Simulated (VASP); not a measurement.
```xyz
3
Lattice="3.4001 0.0000 0.0000 -1.7000 2.9446 0.0000 0.0000 0.0000 15.3213" Properties=species:S:1:pos:R:3 pbc="T T T"
Ce     1.7000     0.9815     7.6606
O      0.0000     1.9630     6.4737
O      0.0000     1.9630     8.8475
```

Calculation: r2SCAN meta-GGA, VASP's PBE PAW potentials (set 64) (plane waves; VASP). Run with 520 eV cut-off, 8×8×1 Γ-centred mesh, tetrahedra with Blöchl corrections, potentials Ce O.

The cell holds a wide vacuum, so values per volume refer to the whole cell.

Question: Tabulate the total density of states (states/eV per cell) against energy (eV; zero at the valence-band maximum or, without a gap, the Fermi level).

Answer: 
(E (eV), DOS (states/eV)): (-9.92, 0.00); (-9.55, 0.00); (-9.19, 0.00); (-8.82, 0.00); (-8.46, 0.00); (-8.09, 0.00); (-7.73, 0.00); (-7.36, 0.00); (-7.00, 0.00); (-6.63, 0.00); (-6.27, 0.00); (-5.90, 0.00); (-5.54, 0.00); (-5.17, 0.00); (-4.81, 0.00); (-4.44, 0.00); (-4.08, 0.00); (-3.71, 0.00); (-3.35, 0.00); (-2.98, 6.24); (-2.71, 1.44); (-2.34, 4.96); (-1.98, 4.52); (-1.61, 4.60); (-1.25, 3.03); (-0.88, 3.61); (-0.52, 1.32); (-0.15, 4.25); (0.21, 0.00); (0.58, 0.00); (0.94, 0.00); (1.31, 0.84)The table stops at the foot of the conduction band, since the run held too few empty bands to give the density of states above it.
Within 2 eV below the valence-band maximum the largest weight inside VASP's projection spheres is O p.

The cell is a sheet with vacuum, built from a generated structure. The run is not spin-polarised, so no magnetic state was tried.
